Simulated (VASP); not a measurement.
Computed with PBE GGA, VASP's PBE PAW potentials (set 64) (plane waves; VASP).

Input for VASP

POSCAR:
```
SnS2
1
    1.8498950655    -3.2041125291     0.0000000000
    1.8498950655     3.2041125291     0.0000000000
    0.0000000000    -0.0000000000     6.8041440780
Sn S
1 2
Direct
  0.0000000000   0.0000000000   0.0000000000
  0.3333330000   0.6666670000   0.2173677671
  0.6666670000   0.3333330000   0.7826322329
```

### KPOINTS
```
Regular mesh
0
G
 8 8 4
```

INCAR:
```
ISMEAR  =  0
LREAL  =  .False.
SIGMA  =  0.05
SYSTEM  =  SnS2
PREC  =  Accurate
EDIFF  =  1E-7   ! SCF stop (eV)
LCHARG  =  .False.
NSW  =  40
LWAVE  =  .False.
PSTRESS  =  150
GGA  =  PE   ! PBE
IBRION  =  2   ! conjugate gradients
NELM  =  100   ! most electronic steps
LASPH  =  .True.   ! aspherical one-centre terms
ENCUT  =  480   ! plane-wave cut-off (eV)
LMAXMIX  =  4
ALGO  =  Normal   ! blocked Davidson
ISIF  =  3   ! ions, shape and volume
EDIFFG  =  -0.01
```

POTCAR, in this order: Sn_d S (PBE.64 set). Program: vasp_std.

Output

OSZICAR:
```
...
DAV:   1    -0.127994615686E+02   -0.14121E+00   -0.10349E+01  1206   0.228E+01    0.277E+00
DAV:   2    -0.127263891426E+02    0.73072E-01   -0.72910E-01  1397   0.782E+00    0.142E+00
DAV:   3    -0.126884724390E+02    0.37917E-01   -0.65577E-02  1512   0.228E+00    0.725E-01
DAV:   4    -0.126805483382E+02    0.79241E-02   -0.13972E-02  1453   0.156E+00    0.296E-01
DAV:   5    -0.126800824852E+02    0.46585E-03   -0.24095E-03  1796   0.601E-01    0.147E-01
DAV:   6    -0.126800770025E+02    0.54827E-05   -0.39287E-04  1409   0.152E-01    0.445E-02
DAV:   7    -0.126800781406E+02   -0.11381E-05   -0.30509E-05  1479   0.532E-02    0.124E-02
DAV:   8    -0.126800770292E+02    0.11114E-05   -0.97156E-06  1608   0.280E-02    0.505E-03
DAV:   9    -0.126800773264E+02   -0.29719E-06   -0.16045E-06  1346   0.115E-02    0.200E-03
DAV:  10    -0.126800773180E+02    0.83755E-08   -0.62040E-08   799   0.349E-03
   8 F= -.73486806E+01 E0= -.73486806E+01  d E =-.269196E+00
       N       E                     dE             d eps       ncg     rms          rms(c)
DAV:   1    -0.126839538979E+02   -0.38766E-02   -0.49320E-01  1208   0.504E+00    0.586E-01
DAV:   2    -0.126807131922E+02    0.32407E-02   -0.33756E-02  1409   0.197E+00    0.317E-01
DAV:   3    -0.126789081908E+02    0.18050E-02   -0.29211E-03  1689   0.694E-01    0.161E-01
DAV:   4    -0.126785134054E+02    0.39479E-03   -0.75039E-04  1646   0.405E-01    0.472E-02
DAV:   5    -0.126784999580E+02    0.13447E-04   -0.12599E-04  1858   0.128E-01    0.226E-02
DAV:   6    -0.126784997988E+02    0.15925E-06   -0.20727E-05  1315   0.380E-02    0.702E-03
DAV:   7    -0.126784998558E+02   -0.57000E-07   -0.15424E-06  1442   0.148E-02    0.270E-03
DAV:   8    -0.126784998700E+02   -0.14274E-07   -0.12345E-07   897   0.425E-03
   9 F= -.73510605E+01 E0= -.73510605E+01  d E =-.271575E+00
       N       E                     dE             d eps       ncg     rms          rms(c)
DAV:   1    -0.128624736501E+02   -0.18397E+00   -0.12118E+01  1575   0.525E+01    0.472E+00
DAV:   2    -0.125284206130E+02    0.33405E+00   -0.10219E+00  1543   0.171E+01    0.203E+00
DAV:   3    -0.124217668058E+02    0.10665E+00   -0.24405E-01  1559   0.871E+00    0.543E-01
DAV:   4    -0.124174696943E+02    0.42971E-02   -0.20257E-02  1708   0.142E+00    0.315E-01
DAV:   5    -0.124164533176E+02    0.10164E-02   -0.15195E-03  1762   0.488E-01    0.807E-02
DAV:   6    -0.124164212602E+02    0.32057E-04   -0.18476E-04  1850   0.148E-01    0.334E-02
DAV:   7    -0.124164239265E+02   -0.26663E-05   -0.15104E-05  1399   0.333E-02    0.872E-03
DAV:   8    -0.124164250208E+02   -0.10943E-05   -0.13744E-06  1557   0.117E-02    0.206E-03
DAV:   9    -0.124164249257E+02    0.95122E-07   -0.19727E-07  1235   0.355E-03
  10 F= -.73424853E+01 E0= -.73424853E+01  d E =0.857515E-02
       N       E                     dE             d eps       ncg     rms          rms(c)
DAV:   1    -0.127185949146E+02   -0.30217E+00   -0.39293E+00  1570   0.332E+01    0.243E+00
DAV:   2    -0.126167532753E+02    0.10184E+00   -0.31981E-01  1523   0.904E+00    0.116E+00
DAV:   3    -0.125826093781E+02    0.34144E-01   -0.86275E-02  1532   0.493E+00    0.269E-01
DAV:   4    -0.125816374009E+02    0.97198E-03   -0.63670E-03  1524   0.759E-01    0.165E-01
DAV:   5    -0.125811980453E+02    0.43936E-03   -0.46137E-04  1649   0.288E-01    0.503E-02
DAV:   6    -0.125811670171E+02    0.31028E-04   -0.89468E-05  1812   0.962E-02    0.172E-02
DAV:   7    -0.125811671719E+02   -0.15483E-06   -0.58356E-06  1492   0.242E-02    0.741E-03
DAV:   8    -0.125811666101E+02    0.56181E-06   -0.74638E-07  1433   0.829E-03    0.183E-03
DAV:   9    -0.125811665159E+02    0.94167E-07   -0.13290E-07   895   0.321E-03
  11 F= -.73687658E+01 E0= -.73687658E+01  d E =-.177053E-01
       N       E                     dE             d eps       ncg     rms          rms(c)
DAV:   1    -0.126272449595E+02   -0.46078E-01   -0.40940E-01  1507   0.766E+00    0.685E-01
DAV:   2    -0.126187473879E+02    0.84976E-02   -0.26207E-02  1527   0.199E+00    0.334E-01
DAV:   3    -0.126162459005E+02    0.25015E-02   -0.67715E-03  1571   0.126E+00    0.120E-01
DAV:   4    -0.126160590904E+02    0.18681E-03   -0.66302E-04  1755   0.294E-01    0.618E-02
DAV:   5    -0.126160227747E+02    0.36316E-04   -0.75304E-05  1816   0.135E-01    0.193E-02
DAV:   6    -0.126160218257E+02    0.94899E-06   -0.13808E-05  1531   0.391E-02    0.646E-03
DAV:   7    -0.126160216249E+02    0.20080E-06   -0.49918E-07  1553   0.102E-02    0.219E-03
DAV:   8    -0.126160217751E+02   -0.15014E-06   -0.10570E-07   777   0.418E-03    0.343E-04
DAV:   9    -0.126160218072E+02   -0.32101E-07   -0.33406E-08   696   0.219E-03
  12 F= -.73718108E+01 E0= -.73718108E+01  d E =-.304499E-02
       N       E                     dE             d eps       ncg     rms          rms(c)
DAV:   1    -0.126259980042E+02   -0.99762E-02   -0.32282E-02  1517   0.213E+00    0.193E-01
DAV:   2    -0.126253301434E+02    0.66786E-03   -0.20641E-03  1538   0.578E-01    0.940E-02
DAV:   3    -0.126251340586E+02    0.19608E-03   -0.54175E-04  1541   0.358E-01    0.342E-02
DAV:   4    -0.126251170168E+02    0.17042E-04   -0.52749E-05  1816   0.816E-02    0.176E-02
DAV:   5    -0.126251124676E+02    0.45493E-05   -0.58977E-06  1810   0.390E-02    0.557E-03
DAV:   6    -0.126251120962E+02    0.37140E-06   -0.11447E-06  1500   0.114E-02    0.184E-03
DAV:   7    -0.126251120265E+02    0.69682E-07   -0.28454E-08   758   0.295E-03
  13 F= -.73719545E+01 E0= -.73719545E+01  d E =-.318874E-02
       N       E                     dE             d eps       ncg     rms          rms(c)
DAV:   1    -0.126243059917E+02    0.80610E-03   -0.26707E-04  1516   0.193E-01    0.176E-02
DAV:   2    -0.126243001064E+02    0.58852E-05   -0.17124E-05  1531   0.529E-02    0.856E-03
DAV:   3    -0.126242984730E+02    0.16334E-05   -0.44365E-06  1551   0.325E-02    0.312E-03
DAV:   4    -0.126242986333E+02   -0.16022E-06   -0.42481E-07  1244   0.745E-03    0.158E-03
DAV:   5    -0.126242988174E+02   -0.18416E-06   -0.50031E-08   678   0.385E-03    0.465E-04
DAV:   6    -0.126242988583E+02   -0.40927E-07   -0.24532E-08   615   0.197E-03
  14 F= -.73719543E+01 E0= -.73719543E+01  d E =-.318850E-02
       N       E                     dE             d eps       ncg     rms          rms(c)
DAV:   1    -0.126180922238E+02    0.62066E-02   -0.87471E-03  1561   0.145E+00    0.105E-01
DAV:   2    -0.126179147630E+02    0.17746E-03   -0.54308E-04  1586   0.395E-01    0.486E-02
DAV:   3    -0.126178576670E+02    0.57096E-04   -0.13948E-04  1537   0.208E-01    0.108E-02
DAV:   4    -0.126178576756E+02   -0.85802E-08   -0.10479E-05  1579   0.306E-02    0.499E-03
DAV:   5    -0.126178585153E+02   -0.83974E-06   -0.81387E-07  1822   0.122E-02    0.158E-03
DAV:   6    -0.126178588464E+02   -0.33110E-06   -0.12684E-07   728   0.508E-03    0.502E-04
DAV:   7    -0.126178589985E+02   -0.15208E-06   -0.22854E-08   709   0.232E-03    0.205E-04
DAV:   8    -0.126178589603E+02    0.38218E-07   -0.91083E-09   679   0.155E-03
  15 F= -.73719557E+01 E0= -.73719557E+01  d E =-.143588E-05
       N       E                     dE             d eps       ncg     rms          rms(c)
DAV:   1    -0.126210522308E+02   -0.31932E-02   -0.20503E-03  1569   0.702E-01    0.507E-02
DAV:   2    -0.126210117810E+02    0.40450E-04   -0.12717E-04  1584   0.191E-01    0.236E-02
DAV:   3    -0.126209974170E+02    0.14364E-04   -0.32794E-05  1512   0.101E-01    0.520E-03
DAV:   4    -0.126209960766E+02    0.13404E-05   -0.24609E-06  1593   0.148E-02    0.242E-03
DAV:   5    -0.126209950934E+02    0.98316E-06   -0.14912E-07   964   0.592E-03    0.704E-04
DAV:   6    -0.126209948818E+02    0.21164E-06   -0.63466E-08   687   0.335E-03    0.235E-04
DAV:   7    -0.126209948431E+02    0.38660E-07   -0.14433E-08   661   0.156E-03
  16 F= -.73719769E+01 E0= -.73719769E+01  d E =-.226252E-04
```

File OUTCAR:
```
------------------------ aborting loop because EDIFF is reached ----------------------------------------
  FORCE on cell =-STRESS in cart. coord.  units (eV):
  Direction    XX          YY          ZZ          XY          YZ          ZX
  --------------------------------------------------------------------------------------
  Total        5.2567743      5.2567779      5.2700485     -0.0000000      0.0000000      0.0000000
  in kB      150.2216507    150.2217544    150.6009850     -0.0000000      0.0000000      0.0000000
  external PRESSURE =       0.3481300 kB  Pullay stress =     150.0000000 kB
  volume of cell :       56.07
      direct lattice vectors                 reciprocal lattice vectors
     1.776961322 -3.077788357  0.000000000     0.281379225 -0.162454315 -0.000000000
     1.776961322  3.077788357 -0.000000000     0.281379225  0.162454315  0.000000000
    -0.000000000 -0.000000000  5.125670178    -0.000000000  0.000000000  0.195096439
  FREE ENERGIE OF THE ION-ELECTRON SYSTEM (eV)
  ---------------------------------------------------
  free  energy   TOTEN  =       -12.6209948431 eV

  energy  without entropy=      -12.6209948431  energy(sigma->0) =      -12.62099484
  enthalpy is  TOTEN    =        -7.3719769063 eV   P V=        5.2490179368

 reached required accuracy - stopping structural energy minimisation
```
(Selected blocks of OUTCAR.)

CONTCAR:
```
SnS2
   1.00000000000000
     1.7769613224170755   -3.0777883565263555    0.0000000000000000
     1.7769613224170755    3.0777883565263555   -0.0000000000000000
    -0.0000000000000000   -0.0000000000000000    5.1256701780442162
  Sn              S
     1     2
Direct
     0.0000000000000000    0.0000000000000000    0.0000000000000000
     0.3333330000000032    0.6666669999999968    0.2864943318396117
     0.6666669999999968    0.3333330000000032    0.7135056681603883
```

Energy and stress use the plane-wave basis of the starting cell. Without a dispersion term in the relaxation, distances and binding between the weakly bound layers, chains or molecules are unreliable, and so is what depends on them.

The compound is SnS2 in the 1T layered structure. This run relaxes it under an external pressure of 15 GPa. Symmetry was kept, so distortions that lower it aren't found.
